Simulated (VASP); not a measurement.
Data:

```xyz
2
Lattice="0.0000 3.2690 3.2690 3.2690 0.0000 3.2690 3.2690 3.2690 0.0000" Properties=species:S:1:pos:R:3 pbc="T T T"
Sn     0.0000     0.0000     0.0000
Sn     1.6345     1.6345     1.6345
```

Level of theory: PBEsol GGA, VASP's PBE PAW potentials (set 64) (plane waves; VASP). Settings: 480 eV cut-off, 10×10×10 Γ-centred mesh, first-order Methfessel-Paxton smearing of 0.10 eV, potentials Sn_d.

Each relaxation starts from this cell; other phases were not tried.

Problem. The cell is relaxed at 10 GPa. What happens?

Solution. The volume per atom goes from 34.93 to 29.69 Å³ (-15.0 %), and the conventional cubic cell becomes a = b = c = 6.193 Å, α = β = γ = 90.00°, space group Fd-3m.

Problem. The cell is relaxed at 15 GPa. What happens?

Solution. The volume per atom goes from 34.93 to 28.19 Å³ (-19.3 %), and the conventional cubic cell becomes a = 6.087 Å, b = 6.087 Å, c = 6.087 Å, α = 90.00°, β = 90.00°, γ = 90.00°, space group Fd-3m.

Failed runs are left out, and for metals the shear rows, which the mesh's noise covers.

The compound is Sn in the diamond structure, grey tin, stable below 13 °C at ambient pressure. Under pressure, real tin takes denser phases, so these are results for grey tin held in its structure.
